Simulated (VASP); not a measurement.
Calculation: PBE GGA with D3 dispersion (zero damping), VASP's PBE PAW potentials (set 64) (plane waves; VASP).

The input files of a VASP run:

File KPOINTS:
```
k-points along high-symmetry lines
15
Line-mode
Reciprocal
  0.000000   0.000000   0.000000 ! GAMMA
  0.500000   0.000000   0.500000 ! X

  0.500000   0.000000   0.500000 ! X
  0.625000   0.250000   0.625000 ! U

  0.375000   0.375000   0.750000 ! K
  0.000000   0.000000   0.000000 ! GAMMA

  0.000000   0.000000   0.000000 ! GAMMA
  0.500000   0.500000   0.500000 ! L

  0.500000   0.500000   0.500000 ! L
  0.500000   0.250000   0.750000 ! W

  0.500000   0.250000   0.750000 ! W
  0.500000   0.000000   0.500000 ! X
```

INCAR:
```
# general
SYSTEM   =  EuS
PREC     =  Accurate
ENCUT    =  520
LREAL    =  F
LASPH    =  T
ICHARG   =  11   # fixed density

# electronic loop
EDIFF    =  1E-7   # SCF stop (eV)
NELM     =  100   # most electronic steps
ALGO     =  Normal
LMAXMIX  =  6   # l cut-off of mixed one-centre charges

# smearing
ISMEAR   =  0
SIGMA    =  0.05   # width (eV)

# functional
GGA      =  PE   # PBE
IVDW     =  11   # D3, zero damping

# output
LWAVE    =  F
LCHARG   =  F
LORBIT   =  11
```

**POSCAR**
```
EuS
1
    0.0000000000     2.9114775474     2.9114775474
    2.9114775474     0.0000000000     2.9114775474
    2.9114775474     2.9114775474     0.0000000000
Eu S
1 1
Direct
  0.0000000000   0.0000000000   0.0000000000
  0.5000000000   0.5000000000   0.5000000000
```

POTCAR, in this order: Eu_2 S (PBE.64 set). Program: vasp_std. Read from the step before: CHGCAR.

Output

OUTCAR:
```
 ion  position               nearest neighbor table
   1  0.000  0.000  0.000-   2 2.91   2 2.91   2 2.91   2 2.91   2 2.91   2 2.91
   2  0.500  0.500  0.500-   1 2.91   1 2.91   1 2.91   1 2.91   1 2.91   1 2.91
  LATTYP: Found a face centered cubic cell.
 ALAT       =     5.8229550948
 Subroutine PRICEL returns:
 Original cell was already a primitive cell.
 Subroutine GETGRP returns: Found 48 space group operations
The static configuration has the point symmetry O_h .
The dynamic configuration has the point symmetry O_h .
 Subroutine INISYM returns: Found 48 space group operations
   k-points           NKPTS =     90   k-points in BZ     NKDIM =     90   number of bands    NBANDS=     11
   number of dos      NEDOS =    301   number of ions     NIONS =      2
   total plane-waves  NPLWV =  32768
   dimension x,y,z NGX =    32 NGY =   32 NGZ =   32
   dimension x,y,z NGXF=    64 NGYF=   64 NGZF=   64
   ions per type =               1   1
   PREC   = accura    normal or accurate (medium, high low for compatibility)
   ISTART =      0    job   : 0-new  1-cont  2-samecut
   ICHARG =     11    charge: 1-file 2-atom 10-const
   ISPIN  =      1    spin polarized calculation?
   LNONCOLLINEAR =      F non collinear calculations
   LSORBIT =      F    spin-orbit coupling
   INIWAV =      1    electr: 0-lowe 1-rand  2-diag
   ENCUT  =  520.0 eV  38.22 Ry    6.18 a.u.   7.66  7.66  7.66*2*pi/ulx,y,z
   NELM   =    100;   NELMIN=  2; NELMDL= -5     # of ELM steps
   EDIFF  = 0.1E-06   stopping-criterion for ELM
   LREAL  =      F    real-space projection
   NLSPLINE    = F    spline interpolate recip. space projectors
   LMAXMIX     =    6 max onsite mixed and CHGCAR
   VOSKOWN=      0    Vosko Wilk Nusair interpolation
   EDIFFG = 0.1E-05   stopping-criterion for IOM
   NSW    =      0    number of steps for IOM
   NBLOCK =      1;   KBLOCK =      1    inner block; outer block
   IBRION =     -1    ionic relax: 0-MD 1-quasi-New 2-CG
   NFREE  =      0    steps in history (QN), initial steepest desc. (CG)
   ISIF   =      2    stress and relaxation
   ISYM   =      2    0-nonsym 1-usesym 2-fastsym
   TEIN   =    0.0    initial temperature
   TEBEG  =    0.0;   TEEND  =   0.0 temperature during run
...
```

File OSZICAR:
```
       N       E                     dE             d eps       ncg     rms          rms(c)
DAV:   1     0.690385756815E+02    0.69039E+02   -0.59781E+03  2052   0.112E+03
DAV:   2    -0.272857448991E+01   -0.71767E+02   -0.68134E+02  2857   0.295E+02
DAV:   3    -0.899253193221E+01   -0.62640E+01   -0.55129E+01  3217   0.622E+01
DAV:   4    -0.915200440972E+01   -0.15947E+00   -0.15841E+00  3223   0.763E+00
DAV:   5    -0.915476671229E+01   -0.27623E-02   -0.27366E-02  3226   0.911E-01
DAV:   6    -0.915495399876E+01   -0.18729E-03   -0.18632E-03  3071   0.119E-01
DAV:   7    -0.915495473467E+01   -0.73591E-06   -0.73577E-06  3174   0.140E-02
DAV:   8    -0.915495477290E+01   -0.38230E-07   -0.38248E-07  2619   0.162E-03
   1 F= -.96173725E+01 E0= -.96173725E+01  d E =-.134833E-14
```

### OUTCAR
```
 val. band max:        2.1114530737   @ k =   0.0000   0.0000   0.0000

 cond. band min:       4.0469871040   @ k =   0.5000   0.0000   0.5000



 k-point     1 :       0.0000    0.0000    0.0000
  band No.  band energies     occupation
      1     -13.8332      2.00000
      2     -13.8332      2.00000
      3     -13.8332      2.00000
      4      -9.0306      2.00000
      5       2.1115      2.00000
      6       2.1115      2.00000
      7       2.1115      2.00000
      8       6.1668      0.00000
      9       6.1668      0.00000
     10       6.1668      0.00000
     11       6.2140      0.00000

 k-point     2 :       0.0357    0.0000    0.0357
  band No.  band energies     occupation
      1     -13.8422      2.00000
      2     -13.8351      2.00000
      3     -13.8351      2.00000
      4      -9.0109      2.00000
      5       1.9925      2.00000
      6       2.0958      2.00000
      7       2.0958      2.00000
      8       6.1224      0.00000
      9       6.2274      0.00000
     10       6.2274      0.00000
     11       6.2939      0.00000

 k-point     3 :       0.0714    0.0000    0.0714
  band No.  band energies     occupation
      1     -13.8678      2.00000
      2     -13.8405      2.00000
      3     -13.8405      2.00000
      4      -8.9550      2.00000
      5       1.6898      2.00000
      6       2.0525      2.00000
      7       2.0525      2.00000
      8       5.9973      0.00000
      9       6.4046      0.00000
     10       6.4048      0.00000
     11       6.4586      0.00000

 k-point     4 :       0.1071    0.0000    0.1071
  band No.  band energies     occupation
      1     -13.9066      2.00000
      2     -13.8494      2.00000
      3     -13.8494      2.00000
      4      -8.8712      2.00000
      5       1.3059      2.00000
      6       1.9909      2.00000
      7       1.9909      2.00000
      8       5.8114      0.00000
      9       6.6264      0.00000
     10       6.6863      0.00000
...
```

The 4f electrons are frozen in the core of the lanthanide potential, so 4f levels, which can set the real gap, and their magnetism are missing. The density is held fixed in this step, so its total energy and stress have no physical meaning.

The compound is EuS in the rock salt structure. It was relaxed first, which changed the volume by -7 %.
